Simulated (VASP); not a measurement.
All values below come from PBE GGA with spin-orbit coupling, VASP's PBE PAW potentials (set 64) (plane waves; VASP).

Input for VASP

File POSCAR:
```
Bi2S3
1
   11.8185060000     0.0000000000     0.0000000000
    0.0000000000     4.0753470000     0.0000000000
    0.0000000000     0.0000000000    11.3771360000
Bi S
8 12
Direct
  0.0175500000   0.2500000000   0.3263400000
  0.9824500000   0.7500000000   0.6736600000
  0.4824500000   0.7500000000   0.8263400000
  0.5175500000   0.2500000000   0.1736600000
  0.1564700000   0.7500000000   0.0326400000
  0.8435300000   0.2500000000   0.9673600000
  0.3435300000   0.2500000000   0.5326400000
  0.6564700000   0.7500000000   0.4673600000
  0.4517900000   0.7500000000   0.3712500000
  0.5482100000   0.2500000000   0.6287500000
  0.0482100000   0.2500000000   0.8712500000
  0.9517900000   0.7500000000   0.1287500000
  0.1216000000   0.7500000000   0.4435500000
  0.8784000000   0.2500000000   0.5564500000
  0.3784000000   0.2500000000   0.9435500000
  0.6216000000   0.7500000000   0.0564500000
  0.7106400000   0.2500000000   0.3086600000
  0.2893600000   0.7500000000   0.6913400000
  0.7893600000   0.7500000000   0.8086600000
  0.2106400000   0.2500000000   0.1913400000
```

KPOINTS:
```
kpoints
0
gamma
 1 3 1
0 0 0
```

### INCAR
```
SIGMA=0.05
LMAXMIX=4   # l cut-off of mixed one-centre charges
ISIF=2   # forces and stress, cell fixed
EDIFF=1E-6
LORBIT=11
MAGMOM=60*0.0
PREC=Accurate
ENCUT=300
LREAL=Auto   # projection in real space or not
LWAVE=.FALSE.
LNONCOLLINEAR=.TRUE.
LASPH=.TRUE.   # aspherical one-centre terms
ISMEAR=-1   # Fermi-Dirac
SYSTEM=Bi2S3
NELM=100   # most electronic steps
ALGO=Normal
GGA=PE   # PBE
GGA_COMPAT=.FALSE.
LSORBIT=.TRUE.
LCHARG=.FALSE.
```

POTCAR, in this order: Bi_d S (PBE.64 set). Program: vasp_ncl.

The resulting files:

OSZICAR:
```
       N       E                     dE             d eps       ncg     rms          rms(c)
DAV:   1     0.180571104877E+04    0.18057E+04   -0.66861E+04   936   0.121E+03
DAV:   2     0.174865301936E+03   -0.16308E+04   -0.15759E+04  1008   0.380E+02
DAV:   3    -0.792978208466E+02   -0.25416E+03   -0.24361E+03  1104   0.177E+02
DAV:   4    -0.965697190808E+02   -0.17272E+02   -0.16959E+02  1088   0.455E+01
DAV:   5    -0.975370884690E+02   -0.96737E+00   -0.96345E+00  1312   0.978E+00    0.155E+01
DAV:   6    -0.919661285450E+02    0.55710E+01   -0.12423E+01  1208   0.104E+01    0.109E+01
DAV:   7    -0.921299253655E+02   -0.16380E+00   -0.27018E+00  1064   0.338E+00    0.632E+00
DAV:   8    -0.921527844619E+02   -0.22859E-01   -0.30126E-01  1240   0.263E+00    0.117E+00
DAV:   9    -0.921428193713E+02    0.99651E-02   -0.44310E-02  1152   0.847E-01    0.602E-01
DAV:  10    -0.921434117564E+02   -0.59239E-03   -0.12954E-02  1296   0.296E-01    0.340E-01
DAV:  11    -0.921442816823E+02   -0.86993E-03   -0.98994E-04  1216   0.104E-01    0.151E-01
DAV:  12    -0.921449391789E+02   -0.65750E-03   -0.95057E-04  1016   0.104E-01    0.530E-02
DAV:  13    -0.921450373199E+02   -0.98141E-04   -0.24965E-04  1296   0.405E-02    0.352E-02
DAV:  14    -0.921450548334E+02   -0.17514E-04   -0.21664E-05  1128   0.197E-02    0.203E-02
DAV:  15    -0.921450719110E+02   -0.17078E-04   -0.20773E-05  1008   0.157E-02    0.812E-03
DAV:  16    -0.921450736884E+02   -0.17775E-05   -0.34046E-06   888   0.610E-03    0.857E-03
DAV:  17    -0.921450739602E+02   -0.27182E-06   -0.52945E-07   672   0.223E-03
   1 F= -.92145074E+02 E0= -.92145070E+02  d E =-.887937E-05  mag=    -0.0000    -0.0000     0.0000
```

### OUTCAR
```
------------------------ aborting loop because EDIFF is reached ----------------------------------------
  FORCE on cell =-STRESS in cart. coord.  units (eV):
  Direction    XX          YY          ZZ          XY          YZ          ZX
  --------------------------------------------------------------------------------------
  Total       -6.4345062     -6.9471160     -9.4937056      0.0000000      0.0000000      0.0000000
  in kB      -18.8133304    -20.3121086    -27.7578752      0.0000000      0.0000000      0.0000000
  external PRESSURE =     -22.2944381 kB  Pullay stress =       0.0000000 kB
  volume of cell :      547.97
      direct lattice vectors                 reciprocal lattice vectors
    11.818506000  0.000000000  0.000000000     0.084613064  0.000000000  0.000000000
     0.000000000  4.075347000  0.000000000     0.000000000  0.245377878  0.000000000
     0.000000000  0.000000000 11.377136000     0.000000000  0.000000000  0.087895583
 POSITION                                       TOTAL-FORCE (eV/Angst)
 -----------------------------------------------------------------------------------
      0.20741      1.01884      3.71281         0.387132     -0.000000      0.092867
     11.61109      3.05651      7.66432        -0.387132     -0.000000     -0.092867
      5.70184      3.05651      9.40138        -0.387132      0.000000      0.092867
      6.11667      1.01884      1.97575         0.387132      0.000000     -0.092867
      1.84924      3.05651      0.37135        -0.232940      0.000000      0.304938
      9.96926      1.01884     11.00579         0.232940     -0.000000     -0.304938
      4.06001      1.01884      6.05992         0.232940     -0.000000      0.304938
      7.75849      3.05651      5.31722        -0.232940      0.000000     -0.304938
      5.33948      3.05651      4.22376         0.116032      0.000000      0.080145
      6.47902      1.01884      7.15337        -0.116032      0.000000     -0.080145
      0.56977      1.01884      9.91233        -0.116032      0.000000      0.080145
     11.24874      3.05651      1.46481         0.116032      0.000000     -0.080145
      1.43713      3.05651      5.04633        -0.067629      0.000000     -0.059978
     10.38138      1.01884      6.33081         0.067629     -0.000000      0.059978
      4.47212      1.01884     10.73490         0.067629      0.000000     -0.059978
      7.34638      3.05651      0.64224        -0.067629      0.000000      0.059978
      8.39870      1.01884      3.51167        -0.243886      0.000000      0.252367
      3.41980      3.05651      7.86547         0.243886      0.000000     -0.252367
      9.32906      3.05651      9.20023         0.243886     -0.000000      0.252367
      2.48945      1.01884      2.17690        -0.243886      0.000000     -0.252367
 -----------------------------------------------------------------------------------
    total drift:                                0.000000      0.000000      0.000000
  FREE ENERGIE OF THE ION-ELECTRON SYSTEM (eV)
  ---------------------------------------------------
  free  energy   TOTEN  =       -92.1450739602 eV

  energy  without entropy=      -92.1450650809  energy(sigma->0) =      -92.14506952

 total charge

# of ion       s       p       d       tot
------------------------------------------
    1        1.614   1.006   9.955  12.575
    2        1.614   1.006   9.955  12.575
    3        1.614   1.006   9.955  12.575
    4        1.614   1.006   9.955  12.575
    5        1.609   1.017   9.954  12.581
    6        1.609   1.017   9.954  12.581
    7        1.609   1.017   9.954  12.581
    8        1.609   1.017   9.954  12.581
    9        1.358   2.310   0.000   3.668
   10        1.358   2.310   0.000   3.668
   11        1.358   2.310   0.000   3.668
   12        1.358   2.310   0.000   3.668
   13        1.361   2.304   0.000   3.665
   14        1.361   2.304   0.000   3.665
   15        1.361   2.304   0.000   3.665
   16        1.361   2.304   0.000   3.665
   17        1.363   2.299   0.000   3.662
   18        1.363   2.299   0.000   3.662
   19        1.363   2.299   0.000   3.662
   20        1.363   2.299   0.000   3.662
--------------------------------------------------
tot         29.223  35.742  79.635 144.601

 magnetization (x)

# of ion       s       p       d       tot
------------------------------------------
    1        0.000   0.000   0.000   0.000
    2        0.000   0.000   0.000   0.000
    3        0.000   0.000   0.000   0.000
    4        0.000   0.000   0.000   0.000
    5        0.000   0.000   0.000   0.000
    6        0.000   0.000   0.000   0.000
    7        0.000   0.000   0.000   0.000
    8        0.000   0.000   0.000   0.000
    9        0.000   0.000   0.000   0.000
   10        0.000   0.000   0.000   0.000
   11        0.000   0.000   0.000   0.000
   12        0.000   0.000   0.000   0.000
   13        0.000   0.000   0.000   0.000
   14        0.000   0.000   0.000   0.000
   15        0.000   0.000   0.000   0.000
   16        0.000   0.000   0.000   0.000
   17        0.000   0.000   0.000   0.000
   18        0.000   0.000   0.000   0.000
   19        0.000   0.000   0.000   0.000
   20        0.000   0.000   0.000   0.000
--------------------------------------------------
tot          0.000   0.000   0.000   0.000

 magnetization (y)

# of ion       s       p       d       tot
------------------------------------------
    1       -0.000   0.000  -0.000  -0.000
    2       -0.000   0.000  -0.000  -0.000
    3        0.000  -0.000   0.000   0.000
    4        0.000  -0.000   0.000   0.000
    5        0.000   0.000   0.000   0.000
    6        0.000   0.000   0.000   0.000
    7       -0.000  -0.000  -0.000  -0.000
    8       -0.000  -0.000  -0.000  -0.000
    9        0.000   0.000   0.000   0.000
   10        0.000   0.000   0.000   0.000
...
```
(Selected blocks of OUTCAR.)

At this cut-off the stress carries a Pulay error, which pulls relaxed volumes low.

The structure is orthorhombic Bi2S3 (Pnma) from a computed database's entry, with the cell scaled and neither cell nor atoms relaxed at this level, so the large negative pressure and the forces are not those of the equilibrium crystal. The k-mesh is coarse (spacing up to 0.55 per Å, 2π included), so the numbers may not be converged in it. The run is one of a series of settings (GGA_COMPAT = .FALSE., LNONCOLLINEAR = .TRUE., LSORBIT = .TRUE., MAGMOM = 0.0 0.0 0.0 0.0 0.0 0.0 0.0 0.0 0.0 0.0 0.0 0.0 0.0 0.0 0.0 0.0 0.0 0.0 0.0 0.0 0.0 0.0 0.0 0.0 0.0 0.0 0.0 0.0 0.0 0.0 0.0 0.0 0.0 0.0 0.0 0.0 0.0 0.0 0.0 0.0 0.0 0.0 0.0 0.0 0.0 0.0 0.0 0.0 0.0 0.0 0.0 0.0 0.0 0.0 0.0 0.0 0.0 0.0 0.0 0.0, program vasp_ncl against the base run), some of them coarse on purpose.
